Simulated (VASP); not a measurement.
Calculation: PBEsol GGA, VASP's PBE PAW potentials (set 64) (plane waves; VASP).

VASP ran on this input.

File KPOINTS:
```
Automatic mesh
0
Gamma
8 8 8
0 0 0
```

### INCAR
```
ALGO = Normal
EDIFF = 1E-6
EDIFFG = -0.02
ENCUT = 500
GGA = PS
IBRION = 2
ISIF = 3
ISMEAR = 0
LASPH = T
LCHARG = F
LMAXMIX = 4
LREAL = F
LWAVE = F
NELM = 100
NSW = 40
PREC = Accurate
PSTRESS = 200
SIGMA = 0.05
SYSTEM = InP
```

**POSCAR**
```
InP
1.0
  0.0000000000   2.7558361089   2.7558361089
  2.7558361089   0.0000000000   2.7558361089
  2.7558361089   2.7558361089   0.0000000000
In P
1 1
Cartesian
  5.5116722178   2.7558361089   2.7558361089
  1.3779180545   1.3779180545   1.3779180545
```

POTCAR, in this order: In_d P (PBE.64 set). Program: vasp_std.

Unless said otherwise, spin-orbit coupling is left out, though it shifts the bands of the heavy elements here.

**Question.** Predict the energy per atom (σ→0, without the pressure–volume term) and band gap (on the k-mesh).

**Answer.** 
```
Property                          Result
------------------------  --------------
energy per atom (σ→0)     -4.343 eV/atom
band gap (on the k-mesh)         1.26 eV
```

File OSZICAR:
```
...
DAV:   7    -0.869009485239E+01    0.59345E-01   -0.26964E-01  1033   0.620E+00    0.133E+00
DAV:   8    -0.868648756326E+01    0.36073E-02   -0.27525E-02   994   0.260E+00    0.627E-01
DAV:   9    -0.868648451538E+01    0.30479E-05   -0.17379E-03  1076   0.643E-01    0.292E-01
DAV:  10    -0.868653457495E+01   -0.50060E-04   -0.25543E-04  1175   0.319E-01    0.146E-01
DAV:  11    -0.868654965214E+01   -0.15077E-04   -0.13209E-04  1056   0.224E-01    0.109E-01
DAV:  12    -0.868654613802E+01    0.35141E-05   -0.16891E-05   838   0.499E-02    0.171E-02
DAV:  13    -0.868654626596E+01   -0.12793E-06   -0.27350E-06   911   0.122E-02
   1 F= -.34612663E+01 E0= -.34612663E+01  d E =-.346127E+01
```

The structure was generated: InP was put into the zinc blende type (F-43m), its phase at ambient pressure; at 20 GPa the rock salt type is the stable one. It was relaxed first under an external pressure of 20 GPa. F and E0 in the last line of OSZICAR include the pressure–volume term, so they are enthalpies.
